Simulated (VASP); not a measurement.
Computed with PBE GGA, VASP's PBE PAW potentials (set 64) (plane waves; VASP 6.6.1).

The input files of a VASP run:

### POSCAR
```
Ag, (111) planes slid
1
    2.8920670000     0.0000000000     0.0000000000
   -1.4460330000     2.5046030000     0.0000000000
   -1.2652790000    -0.7305090000    21.2522630000
Ag
9
Direct
  0.0000580000   0.0000290000   0.0001000000
  0.7315400000   0.3657700000   0.1112110000
  0.4630210000   0.7315110000   0.2223220000
  0.1945030000   0.0972510000   0.3334330000
  0.9259840000   0.4629920000   0.4445440000
  0.6574660000   0.8287330000   0.5556560000
  0.3889470000   0.1944740000   0.6667670000
  0.1204290000   0.5602140000   0.7778780000
  0.8519100000   0.9259550000   0.8889890000
```

### INCAR
```
ALGO  =  Normal
EDIFF  =  1E-6
ENCUT  =  400
GGA  =  PE
ISMEAR  =  1
LASPH  =  .TRUE.
LCHARG  =  .FALSE.
LMAXMIX  =  4
LORBIT  =  11
LREAL  =  Auto
LVHAR  =  .TRUE.
LWAVE  =  .FALSE.
NELM  =  100
NELMIN  =  4
PREC  =  Normal
SIGMA  =  0.1
SYMPREC  =  1E-4
SYSTEM  =  Ag, (111) planes slid
```

**KPOINTS**
```
K-points
0
Gamma
 14 14 2
```

POTCAR, in this order: Ag (PBE.64 set). Program: vasp_std. Read from the step before: WAVECAR.

The run wrote:

OSZICAR:
```
       N       E                     dE             d eps       ncg     rms          rms(c)
DAV:   1    -0.237572289579E+02   -0.23757E+02   -0.25122E-04 15550   0.184E-01    0.235E-02
DAV:   2    -0.237573820903E+02   -0.15313E-03   -0.23733E-03 17376   0.564E-01    0.526E-02
DAV:   3    -0.237571866499E+02    0.19544E-03   -0.11385E-03 17652   0.389E-01    0.252E-03
DAV:   4    -0.237571868343E+02   -0.18434E-06   -0.28330E-06 11155   0.833E-03
   1 F= -.23757187E+02 E0= -.23757356E+02  d E =0.506669E-03
```

File OUTCAR:
```
------------------------ aborting loop because EDIFF is reached ----------------------------------------
  FORCE on cell =-STRESS in cart. coord.  units (eV):
  Direction    XX          YY          ZZ          XY          YZ          ZX
  --------------------------------------------------------------------------------------
  Total        3.6990516      3.4915445     10.0093597      0.1797059      0.3629771      0.6286988
  in kB       38.4989202     36.3392311    104.1752264      1.8703395      3.7777862      6.5433600
  external PRESSURE =      59.6711259 kB  Pullay stress =       0.0000000 kB
  volume of cell :      153.94
      direct lattice vectors                 reciprocal lattice vectors
     2.892067000  0.000000000  0.000000000     0.345773455  0.199632368  0.027448048
    -1.446033000  2.504603000  0.000000000     0.000000000  0.399264874  0.013724025
    -1.265279000 -0.730509000 21.252263000     0.000000000  0.000000000  0.047053813
 POSITION                                       TOTAL-FORCE (eV/Angst)
 -----------------------------------------------------------------------------------
     -0.00000     -0.00000      0.00213         0.275140      0.158852      2.752762
      1.44603      0.83487      2.36349        -0.001900     -0.001097      0.048890
     -0.00000      1.66974      4.72485        -0.002141     -0.001236      0.014513
      0.00000     -0.00000      7.08621        -0.002225     -0.001285      0.001777
      1.44603      0.83487      9.44757         0.000000      0.000000      0.000000
      0.00000      1.66974     11.80895         0.002225      0.001285     -0.001777
     -0.00000      0.00000     14.17031         0.002141      0.001236     -0.014513
     -1.44603      0.83487     16.53167         0.001900      0.001097     -0.048890
      0.00000      1.66974     18.89303        -0.275140     -0.158852     -2.752762
 -----------------------------------------------------------------------------------
    total drift:                               -0.001252     -0.000723      0.002627
  FREE ENERGIE OF THE ION-ELECTRON SYSTEM (eV)
  ---------------------------------------------------
  free  energy   TOTEN  =       -23.7571868343 eV

  energy  without entropy=      -23.7576935038  energy(sigma->0) =      -23.75735572

 total charge

# of ion       s       p       d       tot
------------------------------------------
    1        0.444   0.317   9.185   9.946
    2        0.423   0.296   9.159   9.878
    3        0.421   0.296   9.159   9.876
    4        0.421   0.297   9.159   9.877
    5        0.421   0.297   9.158   9.876
    6        0.421   0.297   9.159   9.877
    7        0.421   0.296   9.159   9.876
    8        0.423   0.296   9.159   9.878
    9        0.444   0.317   9.185   9.946
--------------------------------------------------
tot          3.840   2.708  82.482  89.030
```
(Selected blocks of OUTCAR.)

The cell is a supercell, built from Ag (fcc).
